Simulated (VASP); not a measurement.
**Vacuum and the quasiparticle gap of a sheet of Te2Pt**

Wanted: the quasiparticle gap of a sheet of Te2Pt, and how far the repeats disturb it.

Main program and level: VASP 6.6.1; PBE; plane waves and PAW (Pt, Te), in the first sound run; inputs show where later runs differ.

**1. Starting point**

The cell holds 3 atoms: 1 Pt and 2 Te. Cell: a = 4.139 Å, b = 4.139 Å, c = 11.000 Å, α = 90.0°, β = 90.0°, γ = 120.0°. Vacuum lies along c.

As a file:

```
Pt Te
1.0
     4.13854    0.00000    0.00000
    -2.06927    3.58408    0.00000
     0.00000    0.00000   11.00000
Pt Te
1 2
Direct
  0.00000 0.00000 0.50000
  0.33333 0.66667 0.65288
  0.66667 0.33333 0.34712
```

**2. Relaxation**

The atoms are relaxed first inside the given cell, which is kept (ISIF = 2), since band edges depend on the positions.

Contents of INCAR:

```
SYSTEM = Te2Pt
PREC = Accurate
ENCUT = 400
EDIFF = 1E-06
NELM = 100
ISMEAR = 0
SIGMA = 0.05
LREAL = .FALSE.
ALGO = Normal
GGA = PE
NBANDS = 17
LASPH = .TRUE.
LWAVE = .FALSE.
LCHARG = .FALSE.
KPAR = 4
IBRION = 2
NSW = 60
ISIF = 2
EDIFFG = -0.01
```

Contents of POSCAR:

```
Te2Pt
1.0
    4.1385417200      0.0000000000      0.0000000000
   -2.0692708600      3.5840822641      0.0000000000
    0.0000000000      0.0000000000     11.0000000000
Pt Te
1 2
Direct
    0.0000000000      0.0000000000      0.5000000000
    0.3333333333      0.6666666667      0.6528769893
    0.6666666667      0.3333333333      0.3471230107
```

Contents of KPOINTS:

```
Automatic mesh
0
Gamma
6 6 1
0 0 0
```

The projector-augmented-wave data sets are Pt and Te (PBE family, release 64).

Run with:

```console
$ mpirun -np 8 vasp_std
```

Output:

```text
[banner, memory and clock lines left out]
running    8 mpi-ranks, on    1 nodes
 distrk:  each k-point on    2 cores,    4 groups
 distr:  one band on    1 cores,    2 groups

 POSCAR found type information on POSCAR PtTe
 POSCAR found :  2 types and       3 ions
|                                                                             |
|           W    W    AA    RRRRR   N    N  II  N    N   GGGG   !!!           |
|           W    W   A  A   R    R  NN   N  II  NN   N  G    G  !!!           |
|           W    W  A    A  R    R  N N  N  II  N N  N  G       !!!           |
|           W WW W  AAAAAA  RRRRR   N  N N  II  N  N N  G  GGG   !            |
|           WW  WW  A    A  R   R   N   NN  II  N   NN  G    G                |
|           W    W  A    A  R    R  N    N  II  N    N   GGGG   !!!           |
|                                                                             |
|     For optimal performance we recommend to set                             |
|       NCORE = 2 up to number-of-cores-per-socket                            |
|     NCORE specifies how many cores store one orbital (NPAR=cpu/NCORE).      |
|     This setting can greatly improve the performance of VASP for DFT.       |
|     The default, NCORE=1 might be grossly inefficient on modern             |
|     multi-core architectures or massively parallel machines. Do your        |
|     Unfortunately you need to use the default for GW and RPA                |
|     calculations (for HF NCORE is supported but not extensively tested      |
|     yet).                                                                   |
|                                                                             |

 LDA part: xc-table for (Slater+PW92), standard interpolation
|                                                                             |
|           W    W    AA    RRRRR   N    N  II  N    N   GGGG   !!!           |
|           W    W   A  A   R    R  NN   N  II  NN   N  G    G  !!!           |
|           W    W  A    A  R    R  N N  N  II  N N  N  G       !!!           |
|           W WW W  AAAAAA  RRRRR   N  N N  II  N  N N  G  GGG   !            |
|           WW  WW  A    A  R   R   N   NN  II  N   NN  G    G                |
|           W    W  A    A  R    R  N    N  II  N    N   GGGG   !!!           |
|                                                                             |
|     The number of bands has been changed from the values supplied in        |
|     The orbitals not found in the WAVECAR file will be initialized with     |
|     random numbers, which is usually adequate. For correlated               |
|     calculations, however, you should redo the groundstate calculation.     |
|     I found NBANDS = 17. Now, NBANDS = 18.                                  |
|                                                                             |

 POSCAR, INCAR and KPOINTS ok, starting setup
 FFT: planning ... GRIDC
 FFT: planning ... GRID_SOFT
 FFT: planning ... GRID
 WAVECAR not read
 entering main loop
       N       E                     dE             d eps       ncg     rms          rms(c)
DAV:   1     0.103077510658E+03    0.10308E+03   -0.69790E+03   252   0.774E+02
DAV:   2    -0.614297783221E+01   -0.10922E+03   -0.10509E+03   350   0.148E+02
DAV:   3    -0.127836032933E+02   -0.66406E+01   -0.66005E+01   312   0.422E+01
DAV:   4    -0.129422050973E+02   -0.15860E+00   -0.15856E+00   366   0.659E+00
DAV:   5    -0.129436739381E+02   -0.14688E-02   -0.14688E-02   348   0.672E-01    0.799E+00
DAV:   6    -0.127084241543E+02    0.23525E+00   -0.26286E+00   264   0.132E+01    0.529E+00
DAV:   7    -0.124794192780E+02    0.22900E+00   -0.68123E-01   270   0.747E+00    0.250E+00
DAV:   8    -0.124558927151E+02    0.23527E-01   -0.96345E-02   300   0.180E+00    0.710E-01
DAV:   9    -0.124514016599E+02    0.44911E-02   -0.16898E-02   292   0.107E+00    0.388E-01
DAV:  10    -0.124505496096E+02    0.85205E-03   -0.39366E-03   278   0.346E-01    0.100E-01
DAV:  11    -0.124505779665E+02   -0.28357E-04   -0.12926E-04   280   0.876E-02    0.658E-02
DAV:  12    -0.124506381969E+02   -0.60230E-04   -0.21228E-04   254   0.675E-02    0.307E-02
DAV:  13    -0.124506334039E+02    0.47929E-05   -0.16122E-04   260   0.657E-02    0.189E-02
DAV:  14    -0.124506284390E+02    0.49649E-05   -0.24032E-05   282   0.299E-02    0.156E-02
DAV:  15    -0.124506280772E+02    0.36185E-06   -0.67729E-07   256   0.459E-03
   1 F= -.12450628E+02 E0= -.12450628E+02  d E =-.124506E+02
 curvature:   0.00 expect dE= 0.000E+00 dE for cont linesearch  0.000E+00
 trial: gam= 0.00000 g(F)=  0.558E+00 g(S)=  0.000E+00 ort = 0.000E+00 (trialstep = 0.100E+01)
 search vector abs. value=  0.558E+00
 bond charge predicted
       N       E                     dE             d eps       ncg     rms          rms(c)
DAV:   1    -0.129168138439E+02   -0.46619E+00   -0.11204E+01   252   0.156E+01    0.146E+00
DAV:   2    -0.129472116334E+02   -0.30398E-01   -0.36605E-01   264   0.295E+00    0.448E-01
DAV:   3    -0.129471845901E+02    0.27043E-04   -0.61799E-03   314   0.596E-01    0.260E-01
DAV:   4    -0.129470049983E+02    0.17959E-03   -0.11904E-03   278   0.318E-01    0.152E-01
DAV:   5    -0.129469542689E+02    0.50729E-04   -0.34936E-04   310   0.142E-01    0.685E-02
DAV:   6    -0.129469594227E+02   -0.51538E-05   -0.29180E-05   282   0.300E-02    0.380E-02
DAV:   7    -0.129469738051E+02   -0.14382E-04   -0.24799E-05   268   0.340E-02    0.630E-03
DAV:   8    -0.129469912651E+02   -0.17460E-04   -0.59148E-06   276   0.128E-02    0.468E-03
DAV:   9    -0.129470049441E+02   -0.13679E-04   -0.75726E-06   264   0.118E-02    0.239E-03
DAV:  10    -0.129470055656E+02   -0.62155E-06   -0.47383E-07   224   0.331E-03
   2 F= -.12947006E+02 E0= -.12947006E+02  d E =-.496377E+00
 trial-energy change:   -0.496377  1 .order   -0.492215   -0.557782   -0.426647
 step:   3.0564(harm=  4.2535)  dis= 0.35452  next Energy=   -13.421878 (dE=-0.971E+00)
 bond charge predicted
       N       E                     dE             d eps       ncg     rms          rms(c)
DAV:   1    -0.132701478495E+02   -0.32314E+00   -0.47341E+01   252   0.320E+01    0.404E+00
DAV:   2    -0.134222213998E+02   -0.15207E+00   -0.18682E+00   274   0.645E+00    0.139E+00
DAV:   3    -0.134211695090E+02    0.10519E-02   -0.28714E-02   318   0.105E+00    0.753E-01
DAV:   4    -0.134201343946E+02    0.10351E-02   -0.44312E-03   310   0.458E-01    0.144E-01
DAV:   5    -0.134200343656E+02    0.10003E-03   -0.86790E-04   296   0.247E-01    0.134E-01
DAV:   6    -0.134200387279E+02   -0.43623E-05   -0.76187E-05   280   0.496E-02    0.861E-02
DAV:   7    -0.134201496908E+02   -0.11096E-03   -0.16974E-04   264   0.763E-02    0.165E-02
DAV:   8    -0.134202780514E+02   -0.12836E-03   -0.30470E-05   280   0.340E-02    0.101E-02
DAV:   9    -0.134208005646E+02   -0.52251E-03   -0.23466E-04   276   0.462E-02    0.134E-02
DAV:  10    -0.134208849230E+02   -0.84358E-04   -0.17701E-05   302   0.122E-02    0.669E-03
DAV:  11    -0.134208998118E+02   -0.14889E-04   -0.33530E-06   260   0.766E-03    0.255E-03
DAV:  12    -0.134209009864E+02   -0.11746E-05   -0.43472E-07   238   0.341E-03    0.124E-03
DAV:  13    -0.134209011172E+02   -0.13075E-06   -0.46691E-08   236   0.114E-03
   3 F= -.13420901E+02 E0= -.13420901E+02  d E =-.970273E+00
 curvature:  -1.84 expect dE=-0.104E-04 dE for cont linesearch -0.104E-04
 trial: gam= 0.00000 g(F)=  0.567E-05 g(S)=  0.000E+00 ort =-0.178E-02 (trialstep = 0.141E+01)
 search vector abs. value=  0.567E-05
 reached required accuracy - stopping structural energy minimisation
```

It took 6.8 s on 8 MPI ranks of AMD EPYC 9R45, shared host; peak memory 1.3 GiB.

Lines that name or quote the potential files are left out of all logs, and their timing lines are given in words.

OUTCAR, selected parts (step 2):

```text
ion  position               nearest neighbor table
   1  0.000  0.000  0.500-   2 2.92   3 2.92   2 2.92   3 2.92   3 2.92   2 2.92
   2  0.333  0.667  0.653-   1 2.92   1 2.92   1 2.92
   3  0.667  0.333  0.347-   1 2.92   1 2.92   1 2.92

  LATTYP: Found a hexagonal cell.
 ALAT       =     4.1385417200
 C/A-ratio  =     2.6579410682

 Subroutine GETGRP returns: Found 12 space group operations
 (whereof 12 operations were pure point group operations)

The static configuration has the point symmetry D_3d.

 Found      7 irreducible k-points:

   k-points           NKPTS =      7   k-points in BZ     NKDIM =      7   number of bands    NBANDS=     18

   dimension x,y,z NGX =    28 NGY =   28 NGZ =   72
   dimension x,y,z NGXF=    56 NGYF=   56 NGZF=  144

   ENCUT  =  400.0 eV  29.40 Ry    5.42 a.u.   6.75  6.75 17.94*2*pi/ulx,y,z

   NELECT =      22.0000    total number of electrons

 k-points in reciprocal lattice and weights: Automatic mesh
   0.00000000  0.00000000  0.00000000       0.028
   0.16666667  0.00000000  0.00000000       0.167
   0.33333333  0.00000000  0.00000000       0.167
   0.50000000 -0.00000000  0.00000000       0.083
   0.16666667  0.16666667  0.00000000       0.167
   0.33333333  0.16666667  0.00000000       0.333
   0.33333333  0.33333333  0.00000000       0.056

 average (electrostatic) potential at core
       1 -73.3390       2 -93.5722       3 -93.5722

 E-fermi :   1.2121

 k-point     1 :       0.0000    0.0000    0.0000
  band No.  band energies     occupation
    ...
      7      -2.1453      2.00000
      8      -0.6826      2.00000
      9       0.5333      2.00000
     10       0.8147      2.00000
     11       0.8147      2.00000
     12       3.1274      0.00000
     13       3.1274      0.00000
     14       4.4869      0.00000
     15       5.0942      0.00000
     16       6.1416      0.00000
    ...

 k-point     2 :       0.1667    0.0000    0.0000
  band No.  band energies     occupation
    ...
      7      -2.2633      2.00000
      8      -1.2679      2.00000
      9       0.2039      2.00000
     10       0.5003      2.00000
     11       0.9283      2.00000
     12       1.9279      0.00000
     13       2.9163      0.00000
     14       5.1646      0.00000
     15       5.3197      0.00000
     16       6.3126      0.00000
    ...

 k-point     3 :       0.3333    0.0000    0.0000
  band No.  band energies     occupation
    ...
      7      -2.2813      2.00000
      8      -1.6963      2.00000
      9      -0.8691      2.00000
     10      -0.4524      2.00000
     11       0.3011      2.00000
     12       2.1087      0.00000
     13       2.9403      0.00000
     14       4.3678      0.00000
     15       6.1010      0.00000
     16       6.7642      0.00000
    ...

  Total       -1.9504080     -1.9504080      0.0233757      0.0000000      0.0000000     -0.0000000
  in kB      -19.1521732    -19.1521732      0.2295390      0.0000000      0.0000000     -0.0000000
  external PRESSURE =     -12.6916025 kB  Pullay stress =       0.0000000 kB

  energy-cutoff  :      400.00
  volume of cell :      163.16
      direct lattice vectors                 reciprocal lattice vectors
     4.138541720  0.000000000  0.000000000     0.241631006  0.139505726  0.000000000
    -2.069270860  3.584082264  0.000000000     0.000000000  0.279011453  0.000000000
     0.000000000  0.000000000 11.000000000     0.000000000  0.000000000  0.090909091

 POSITION                                       TOTAL-FORCE (eV/Angst)
 -----------------------------------------------------------------------------------
      0.00000      0.00000      5.50000         0.000000      0.000000      0.000000
     -0.00000      2.38939      6.82713        -0.000000     -0.000000      0.007665
      2.06927      1.19469      4.17287         0.000000      0.000000     -0.007665
 -----------------------------------------------------------------------------------
    total drift:                               -0.000000      0.000000     -0.000000

  FREE ENERGIE OF THE ION-ELECTRON SYSTEM (eV)
  ---------------------------------------------------
  free  energy   TOTEN  =       -13.4209011172 eV

  energy  without entropy=      -13.4209011172  energy(sigma->0) =      -13.42090112

 reached required accuracy - stopping structural energy minimisation

[... 3 further parts left out ...]
```

CONTCAR:

```
Te2Pt
   1.00000000000000
     4.1385417200000001    0.0000000000000000    0.0000000000000000
    -2.0692708600000000    3.5840822641000001    0.0000000000000000
     0.0000000000000000    0.0000000000000000   11.0000000000000000
  Pt              Te
     1     2
Direct
     0.0000000000000000    0.0000000000000000    0.5000000000000000
     0.3333333332999970    0.6666666667000030    0.6206480074154167
     0.6666666667000030    0.3333333332999970    0.3793519925845833
```

The run keeps the 12 symmetry operations of its start, so it cannot find a distortion of lower symmetry.

Relaxation path:

| step | energy less that of the first step (eV) | largest force (eV/Å) |
| --- | --- | --- |
| 1 | 0.0000 | 2.4044 |
| 2 | -0.4964 | 1.8391 |
| 3 | -0.9703 | 0.0077 |

The atoms that moved most (Å):

| atom | dx | dy | dz | length |
| --- | --- | --- | --- | --- |
| Te3 | 0.000 | 0.000 | 0.355 | 0.355 |
| Te2 | 0.000 | 0.000 | -0.355 | 0.355 |

The relaxed structure:

```xyz
3
Lattice="4.1385 0.0000 0.0000 -2.0693 3.5841 0.0000 0.0000 0.0000 11.0000" Properties=species:S:1:pos:R:3
Pt    0.0000    0.0000    5.5000
Te    0.0000    2.3894    6.8271
Te    2.0693    1.1947    4.1729
```

Numbers from this step:

| Quantity | Value |
| --- | --- |
| free energy (TOTEN) | -13.42 eV |
| Fermi energy | 1.212 eV |

At PBE, with these data sets, the largest force is down to 0.0077 eV/Å. The lattice constant was typed and isn't relaxed: the sheet is stretched, by 2.1 N/m.

[end of part 1 of 5]

[Lines on the potential files, build, host, timing and source positions are cut from VASP's logs without a mark.]

[Logs are printed without paths, hosts, clocks, repeated set-up lines and the standing remarks that a program may print on its own settings, such as how far it seeks lower states.]

[Hosts, paths, dates, database ids (printed as entryN), source tags and the programs' standing remarks are cut or masked in the printed files.]

[Pressures printed for these runs are not shown converged in the cutoff: they can be off by several GPa and have the wrong sign.]

[In band tables of VASP the shares of atoms and orbitals are scaled to a sum of 1 inside the atoms' spheres.]
